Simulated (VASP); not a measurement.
```
PbI2
1.0
    2.33922    -4.05165     0.00000
    2.33922     4.05165     0.00000
    0.00000     0.00000     7.67084
Pb I
1 2
Direct
  0.00000   0.00000   0.00000
  0.33333   0.66667   0.24244
  0.66667   0.33333   0.75756
```

All values below come from PBE GGA, VASP's PBE PAW potentials (set 64) (plane waves; VASP). Numerical set-up: 480 eV cut-off, 6×6×4 Γ-centred mesh, Gaussian smearing of 0.050 eV, potentials Pb_d I.

Without a dispersion term in the relaxation, distances and binding between the weakly bound layers, chains or molecules are unreliable, and so is what depends on them. Unless said otherwise, spin-orbit coupling is left out, though it shifts the bands of the heavy elements here.

Each row applies one change to this cell, which was relaxed at other settings and keeps the small stress of the first row; at a fixed cut-off the stress holds a Pulay part, so it need not integrate to ΔE exactly. Stress is in GPa, positive when the cell is compressed; gaps are those on the k-mesh, and 0.00 means metallic.

```json
[
 {"change": "none", "ΔE (meV/atom)": "0.0", "σxx": "-0.04", "σyy": "-0.04", "σzz": "-0.01", "largest shear component, with its sign (GPa)": "0.00", "gap (eV)": "2.42"},
 {"change": "shear strain γ_xy = -0.5 % with the ions relaxed", "ΔE (meV/atom)": "0.0", "σxx": "-0.01", "σyy": "-0.01", "σzz": "0.02", "largest shear component, with its sign (GPa)": "0.05", "gap (eV)": "2.42"},
 {"change": "uniaxial strain of -2.0 % along z", "ΔE (meV/atom)": "1.6", "σxx": "0.33", "σyy": "0.33", "σzz": "0.51", "largest shear component, with its sign (GPa)": "0.00", "gap (eV)": "2.35"},
 {"change": "biaxial strain of -3.0 % in the xy plane with the ions relaxed", "ΔE (meV/atom)": "7.2", "σxx": "0.83", "σyy": "0.83", "σzz": "0.17", "largest shear component, with its sign (GPa)": "0.00", "gap (eV)": "2.47"},
 {"change": "shear strain γ_xz = +2.0 %", "ΔE (meV/atom)": "1.1", "σxx": "-0.02", "σyy": "-0.04", "σzz": "0.00", "largest shear component, with its sign (GPa)": "-0.35", "gap (eV)": "2.42"}
]
```

Failed runs are left out, and for metals the shear rows, which the mesh's noise covers.

The compound is PbI2 in the 1T layered structure.
